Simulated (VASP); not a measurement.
All values below come from PBE GGA, VASP's PBE PAW potentials (set 64) (plane waves; VASP 6.6.1).

Input for VASP

File KPOINTS:
```
Automatic mesh
0
Gamma
5 5 3
0 0 0
```

### INCAR
```
ALGO = Normal
EDIFF = 1E-6
ENCUT = 400
GGA = PE
ISIF = 2
ISMEAR = -1
LASPH = .TRUE.
LCHARG = .FALSE.
LMAXMIX = 4
LREAL = .FALSE.
LWAVE = .FALSE.
NELM = 100
PREC = Accurate
SIGMA = 0.5
SYSTEM = CdI2
```

**POSCAR**
```
CdI2
1
    2.1624000000    -3.7453870000     0.0000000000
    2.1624000000     3.7453870000     0.0000000000
    0.0000000000     0.0000000000     6.9972000000
Cd I
1 2
Direct
  0.0000000000   0.0000000000   0.0000000000
  0.3333330000   0.6666670000   0.2490000000
  0.6666670000   0.3333330000   0.7510000000
```

POTCAR, in this order: Cd I (PBE.64 set). Program: vasp_std.

Question: Predict the energy per atom (σ→0).

Answer: 
| Item | Value |
|---|---|
| energy per atom (σ→0) | -1.794 eV/atom |

**OSZICAR**
```
...
DAV:   6    -0.566742626958E+01    0.29801E+00   -0.68323E-01   435   0.823E+00    0.495E+00
DAV:   7    -0.564705607230E+01    0.20370E-01   -0.19164E-01   470   0.280E+00    0.201E+00
DAV:   8    -0.564678776516E+01    0.26831E-03   -0.23172E-02   453   0.178E+00    0.357E-01
DAV:   9    -0.564673905741E+01    0.48708E-04   -0.27034E-03   481   0.574E-01    0.901E-02
DAV:  10    -0.564675176653E+01   -0.12709E-04   -0.27895E-04   472   0.182E-01    0.355E-02
DAV:  11    -0.564676742319E+01   -0.15657E-04   -0.34911E-05   498   0.512E-02    0.152E-02
DAV:  12    -0.564676708959E+01    0.33359E-06   -0.21484E-06   458   0.138E-02
   1 F= -.56467671E+01 E0= -.53827250E+01  d E =-.528084E+00
```

The compound is CdI2 in the 1T layered structure. The cell was not relaxed at this level. The run is one of a series of settings, and its smearing (ISMEAR = -1, SIGMA = 0.5) is too wide on purpose: Fermi–Dirac smearing of 0.5 eV partly fills the conduction bands of this gapped crystal and gives an entropy term of -0.528 eV per cell. The σ→0 value is therefore not a converged ground-state energy.
